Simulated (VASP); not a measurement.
Output of a VASP run:

### OSZICAR
```
       N       E                     dE             d eps       ncg     rms          rms(c)
DAV:   1    -0.544825797091E+02   -0.54483E+02   -0.31944E-06   836   0.317E-03    0.340E-04
DAV:   2    -0.544825797234E+02   -0.14330E-07   -0.20952E-07   756   0.150E-03    0.223E-04
DAV:   3    -0.544825797290E+02   -0.55734E-08   -0.90063E-08   732   0.882E-04    0.174E-04
DAV:   4    -0.544825797319E+02   -0.28749E-08   -0.55837E-08   725   0.694E-04
   1 F= -.54482580E+02 E0= -.54482580E+02  d E =-.412877E-13
```

**OUTCAR**
```
------------------------ aborting loop because EDIFF is reached ----------------------------------------
  FORCE on cell =-STRESS in cart. coord.  units (eV):
  Direction    XX          YY          ZZ          XY          YZ          ZX
  --------------------------------------------------------------------------------------
  Total        2.9105400     -6.6017114     -0.3047291      0.0000000      0.0000000      0.0000000
  in kB        6.6766070    -15.1439367     -0.6990305      0.0000000      0.0000000      0.0000000
  external PRESSURE =      -3.0554534 kB  Pullay stress =       0.0000000 kB
  volume of cell :      698.44
      direct lattice vectors                 reciprocal lattice vectors
     4.217511790  0.000000000  0.000000000     0.237106628  0.000000000  0.000000000
     0.000000000  5.964462579  0.000000000     0.000000000  0.167659699  0.000000000
     0.000000000  0.000000000 27.765193930     0.000000000  0.000000000  0.036016316
 POSITION                                       TOTAL-FORCE (eV/Angst)
 -----------------------------------------------------------------------------------
      0.00000      0.00000      8.82650         0.000000      0.000000     -0.008633
      2.10876      2.98223     10.56897         0.000000      0.000000      0.008810
      0.00000      0.00000     12.90603         0.000000      0.000000      0.025414
      2.10876      2.98223     14.85916         0.000000      0.000000     -0.025414
      0.00000      0.00000     17.19622         0.000000      0.000000     -0.008810
      2.10876      2.98223     18.93870         0.000000      0.000000      0.008633
      2.10876      0.00000     10.72891         0.000000      0.000000      0.001180
      0.00000      2.98223      8.55445         0.000000      0.000000      0.014292
      2.10876      0.00000     14.96318         0.000000      0.000000     -0.010897
      0.00000      2.98223     12.80202         0.000000      0.000000      0.010897
      2.10876      0.00000     19.21074         0.000000      0.000000     -0.014292
      0.00000      2.98223     17.03629         0.000000      0.000000     -0.001180
 -----------------------------------------------------------------------------------
    total drift:                                0.000000      0.000000      0.000000
  FREE ENERGIE OF THE ION-ELECTRON SYSTEM (eV)
  ---------------------------------------------------
  free  energy   TOTEN  =       -54.4825797319 eV

  energy  without entropy=      -54.4825797319  energy(sigma->0) =      -54.48257973

 total charge

# of ion       s       p       d       tot
------------------------------------------
    1        2.036   5.840   0.235   8.111
    2        2.034   5.851   0.236   8.121
    3        2.031   5.850   0.231   8.112
    4        2.031   5.850   0.231   8.112
    5        2.034   5.851   0.236   8.121
    6        2.036   5.840   0.235   8.111
    7        1.432   2.495   0.006   3.933
    8        1.436   2.421   0.004   3.861
    9        1.431   2.476   0.005   3.911
   10        1.431   2.476   0.005   3.911
   11        1.436   2.421   0.004   3.861
   12        1.432   2.495   0.006   3.933
--------------------------------------------------
tot         20.798  49.865   1.434  72.097
```
(Selected blocks of OUTCAR.)

**POSCAR**
```
CaSe(110) slab
1
    4.2175117898     0.0000000000     0.0000000000
    0.0000000000     5.9644625786     0.0000000000
    0.0000000000     0.0000000000    27.7651939299
Ca Se
6 6
Direct
  0.0000000000   0.0000000000   0.3178979751
  0.5000000000   0.5000000000   0.3806553743
  0.0000000000   0.0000000000   0.4648276461
  0.5000000000   0.5000000000   0.5351723539
  0.0000000000   0.0000000000   0.6193446257
  0.5000000000   0.5000000000   0.6821020249
  0.5000000000   0.0000000000   0.3864156854
  0.0000000000   0.5000000000   0.3080998112
  0.5000000000   0.0000000000   0.5389184541
  0.0000000000   0.5000000000   0.4610815459
  0.5000000000   0.0000000000   0.6919001888
  0.0000000000   0.5000000000   0.6135843146
```

Q: Reconstruct the remaining input files.

A: This is not unique; one that fits is the input of the run itself, PBE GGA, plane waves, VASP's PBE PAW potentials (set 64).

### KPOINTS
```
Automatic mesh
0
Gamma
5 4 1
0 0 0
```

### INCAR
```
SYSTEM = CaSe(110) slab
PREC = Normal
ENCUT = 400
EDIFF = 1E-6
NELM = 100
ALGO = Normal
LREAL = .FALSE.
LASPH = .TRUE.
ISMEAR = 0
SIGMA = 0.05
GGA = PE
LMAXMIX = 4
LWAVE = .FALSE.
LCHARG = .FALSE.
NELMIN = 4
LDIPOL = .TRUE.
IDIPOL = 3
DIPOL = 0.5 0.5 0.5
LVHAR = .TRUE.
LORBIT = 11
```

POTCAR, in this order: Ca_sv Se (PBE.64 set). Program: vasp_std. Read from the step before: WAVECAR.

The cell is a thin slab with vacuum, built from CaSe (rock salt): (110) face.
